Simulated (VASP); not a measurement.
Computed with LDA (Ceperley-Alder, Perdew-Zunger) with spin-orbit coupling, VASP's LDA PAW potentials (set 64) (plane waves; VASP 6.6.1).

VASP input:

**POSCAR**
```
GaN
1
    0.0000000000     2.2320113091     2.2320113091
    2.2320113091     0.0000000000     2.2320113091
    2.2320113091     2.2320113091     0.0000000000
Ga N
1 1
Direct
  0.0000000000   0.0000000000   0.0000000000
  0.2500000000   0.2500000000   0.2500000000
```

### KPOINTS_OPT
```
k-points along high-symmetry lines
8
Line-mode
Reciprocal
  0.000000   0.000000   0.000000 ! GAMMA
 -0.500000  -0.500000   0.000000 ! X

 -0.500000  -0.500000   0.000000 ! X
 -0.375000  -0.375000   0.250000 ! U

 -0.375000   0.000000   0.375000 ! K
  0.000000   0.000000   0.000000 ! GAMMA

  0.000000   0.000000   0.000000 ! GAMMA
  0.000000   0.000000   0.500000 ! L

  0.000000   0.000000   0.500000 ! L
 -0.500000  -0.250000   0.250000 ! W

 -0.500000  -0.250000   0.250000 ! W
 -0.500000  -0.500000   0.000000 ! X
```

**KPOINTS**
```
Automatic mesh
0
Gamma
9 9 9
0 0 0
```

INCAR:
```
LASPH  =  .TRUE.
ISMEAR  =  0
SYSTEM  =  GaN
LWAVE  =  .FALSE.
GGA_COMPAT  =  .FALSE.
LREAL  =  .FALSE.   # projection in real space or not
ENCUT  =  520
ALGO  =  Normal   # blocked Davidson
SIGMA  =  0.05
LMAXMIX  =  4   # l cut-off of mixed one-centre charges
LCHARG  =  .FALSE.
PREC  =  Accurate
NELM  =  100   # most electronic steps
EDIFF  =  1E-6
LSORBIT  =  .TRUE.
MAGMOM  =  0 0 0 0 0 0
```

POTCAR, in this order: Ga_d N (LDA.64 set). Program: vasp_ncl.

Output

OUTCAR:
```
 ion  position               nearest neighbor table
   1  0.000  0.000  0.000-   2 1.93   2 1.93   2 1.93   2 1.93
   2  0.250  0.250  0.250-   1 1.93   1 1.93   1 1.93   1 1.93
  LATTYP: Found a face centered cubic cell.
 ALAT       =     4.4640226182
 Subroutine PRICEL returns:
 Original cell was already a primitive cell.
 Subroutine GETGRP returns: Found 24 space group operations
The static configuration has the point symmetry T_d .
The dynamic configuration has the point symmetry T_d .
The overall configuration has the point symmetry T_d .
 Subroutine INISYM returns: Found 24 space group operations
 Subroutine IBZKPT returns following result:
 Found     55 irreducible k-points:

 Following reciprocal coordinates:
            Coordinates               Weight
  0.000000  0.000000  0.000000      1.000000
  0.111111  0.000000  0.000000      4.000000
 -0.111111  0.000000  0.000000      4.000000
  0.222222  0.000000  0.000000      4.000000
 -0.222222  0.000000  0.000000      4.000000
  0.333333  0.000000  0.000000      4.000000
 -0.333333  0.000000  0.000000      4.000000
  0.444444  0.000000  0.000000      4.000000
 -0.444444  0.000000  0.000000      4.000000
  0.111111  0.111111  0.000000      6.000000
  0.222222  0.111111  0.000000     12.000000
 -0.222222 -0.111111  0.000000     12.000000
  0.333333  0.111111  0.000000     12.000000
 -0.333333 -0.111111  0.000000     12.000000
  0.444444  0.111111  0.000000     12.000000
 -0.444444 -0.111111  0.000000     12.000000
 -0.444444  0.111111  0.000000     12.000000
  0.444444 -0.111111  0.000000     12.000000
 -0.333333  0.111111  0.000000     12.000000
  0.333333 -0.111111  0.000000     12.000000
 -0.222222  0.111111  0.000000     12.000000
  0.222222 -0.111111  0.000000     12.000000
 -0.111111  0.111111  0.000000     12.000000
...
```

### OSZICAR
```
       N       E                     dE             d eps       ncg     rms          rms(c)
DAV:   1     0.127487421930E+03    0.12749E+03   -0.89948E+03  3294   0.255E+03
DAV:   2    -0.422170748798E-01   -0.12753E+03   -0.12072E+03  3108   0.468E+02
DAV:   3    -0.155416546241E+02   -0.15499E+02   -0.15273E+02  3310   0.136E+02
DAV:   4    -0.160075923538E+02   -0.46594E+00   -0.46378E+00  3436   0.247E+01
DAV:   5    -0.160161411566E+02   -0.85488E-02   -0.85420E-02  3416   0.327E+00    0.759E+00
DAV:   6    -0.139708350905E+02    0.20453E+01   -0.47921E+00  4654   0.508E+01    0.236E+00
DAV:   7    -0.139795696630E+02   -0.87346E-02   -0.59023E-01  3032   0.836E+00    0.178E+00
DAV:   8    -0.139637593977E+02    0.15810E-01   -0.13472E-01  4418   0.535E+00    0.111E+00
DAV:   9    -0.139495209651E+02    0.14238E-01   -0.41242E-02  4560   0.459E+00    0.238E-01
DAV:  10    -0.139500433531E+02   -0.52239E-03   -0.35926E-03  3550   0.852E-01    0.110E-01
DAV:  11    -0.139499296583E+02    0.11369E-03   -0.43267E-04  4398   0.588E-01    0.473E-02
DAV:  12    -0.139499380780E+02   -0.84197E-05   -0.81531E-05  3412   0.101E-01    0.313E-02
DAV:  13    -0.139499392081E+02   -0.11301E-05   -0.53104E-06  3222   0.242E-02    0.362E-02
DAV:  14    -0.139499418710E+02   -0.26629E-05   -0.40345E-06  2406   0.774E-02    0.597E-02
DAV:  15    -0.139499356070E+02    0.62640E-05   -0.82524E-06  3478   0.647E-02    0.310E-02
DAV:  16    -0.139499342537E+02    0.13533E-05   -0.47155E-06  4120   0.394E-02    0.104E-02
DAV:  17    -0.139499340255E+02    0.22822E-06   -0.28776E-07  1496   0.224E-02
   1 F= -.13949934E+02 E0= -.13949934E+02  d E =-.539987E-12  mag=     0.0000     0.0000     0.0000
       N       E                     dE             ncg
```

File OUTCAR:
```
------------------------ aborting loop because EDIFF is reached ----------------------------------------
  FORCE on cell =-STRESS in cart. coord.  units (eV):
  Direction    XX          YY          ZZ          XY          YZ          ZX
  --------------------------------------------------------------------------------------
  Total       -0.0526056     -0.0526056     -0.0526056      0.0000000      0.0000000      0.0000000
  in kB       -3.7898625     -3.7898625     -3.7898625      0.0000000      0.0000000      0.0000000
  external PRESSURE =      -3.7898625 kB  Pullay stress =       0.0000000 kB
  volume of cell :       22.24
      direct lattice vectors                 reciprocal lattice vectors
     0.000000000  2.232011309  2.232011309    -0.224013202  0.224013202  0.224013202
     2.232011309  0.000000000  2.232011309     0.224013202 -0.224013202  0.224013202
     2.232011309  2.232011309  0.000000000     0.224013202  0.224013202 -0.224013202
  FREE ENERGIE OF THE ION-ELECTRON SYSTEM (eV)
  ---------------------------------------------------
  free  energy   TOTEN  =       -13.9499340255 eV

  energy  without entropy=      -13.9499340255  energy(sigma->0) =      -13.94993403

 Ion:    1  E_soc:     -0.0114323

 Ion:    2  E_soc:     -0.0000997
```
(Selected blocks of OUTCAR.)

The compound is GaN in the zinc blende structure, a metastable form; wurtzite is the usual one. It was relaxed first.
